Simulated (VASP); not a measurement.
VASP runs on BaIn₄ (space group I4/mmm) share one base input (PBEsol GGA, plane waves, VASP's PBE PAW potentials (set 64)) and change the settings named in each case.

### INCAR
```
# general
SYSTEM  = BaIn4
PREC    = Accurate
ENCUT   = 300
LREAL   = .FALSE.
LASPH   = .TRUE.   # aspherical one-centre terms

# electronic loop
EDIFF   = 1E-6   # SCF stop (eV)
NELM    = 100   # most electronic steps
ALGO    = Normal   # blocked Davidson
LMAXMIX = 4   # l cut-off of mixed one-centre charges

# smearing
ISMEAR  = 0   # Gaussian
SIGMA   = 0.272

# functional
GGA     = PS   # PBEsol

# ions
ISIF    = 2   # forces and stress, cell fixed

# output
LWAVE   = .FALSE.
LCHARG  = .FALSE.
```

**POSCAR**
```
BaIn4
12.347650
 -0.2083946338   0.2083946338   0.5000000000
  0.2083946338  -0.2083946338   0.5000000000
  0.2083946338   0.2083946338  -0.5000000000
Ba In
1 4
Direct
  0.0000000000   0.0000000000   0.0000000000
  0.7500000000   0.2500000000   0.5000000000
  0.2500000000   0.7500000000   0.5000000000
  0.6177900000   0.6177900000   0.0000000000
  0.3822100000   0.3822100000   0.0000000000
```

**KPOINTS**
```
Automatic mesh
0
Gamma
5 5 5
0 0 0
```

POTCAR, in this order: Ba_sv In_d (PBE.64 set). Program: vasp_std.

```json
[
 {"change": "base run", "E(σ→0) (eV/atom)": "-3.1825", "pressure (GPa)": "-3.64", "largest force (eV/Å)": "0.066", "−TS (eV)": "-0.0567"},
 {"change": "GGA removed, POTCAR Ba_sv In_d (LDA.64 set)", "E(σ→0) (eV/atom)": "-3.3912", "pressure (GPa)": "-5.00", "largest force (eV/Å)": "0.100", "−TS (eV)": "-0.0573"},
 {"change": "GGA_COMPAT = .FALSE., LNONCOLLINEAR = .TRUE., LSORBIT = .TRUE., MAGMOM = 0.0 0.0 0.0 0.0 0.0 0.0 0.0 0.0 0.0 0.0 0.0 0.0 0.0 0.0 0.0, program vasp_ncl", "E(σ→0) (eV/atom)": "-3.2519", "pressure (GPa)": "-3.68", "largest force (eV/Å)": "0.068", "−TS (eV)": "-0.0565"},
 {"change": "KPOINTS 6×6×6 Γ-centred mesh", "E(σ→0) (eV/atom)": "-3.1750", "pressure (GPa)": "(withheld)", "largest force (eV/Å)": "(withheld)", "−TS (eV)": "(withheld)"}
]
```

Fill in the missing entries.

- KPOINTS 6×6×6 Γ-centred mesh, pressure (GPa): -3.59
- KPOINTS 6×6×6 Γ-centred mesh, largest force (eV/Å): 0.096
- KPOINTS 6×6×6 Γ-centred mesh, −TS (eV): -0.0719

Neither the largest force nor −TS is converged with the 5×5×5 mesh of the other rows. The finer mesh moves the force from 0.066 to 0.096 eV/Å, about as much as the change to LDA does, so the small differences in force and −TS between those rows say little about the functional or spin-orbit coupling.

Energies of different potentials or functionals have different zeros.  Unless said otherwise, spin-orbit coupling is left out, though it shifts the bands of the heavy elements here. At 300 eV the pressure can carry a Pulay error.

Left out are runs that ran out of time, are held back, or changed the cell or the kind of run, fixed moments of cells without a moment, rows past the twelfth, gaps on odd meshes, pressures of charged cells and columns that move by less than the noise.

The structure comes from a computed database's BaIn4 entry (I4/mmm); how it stands against other phases isn't given here. The cell was not relaxed at this level, forces remain on its atoms, its lattice was scaled by up to 2.5 %.
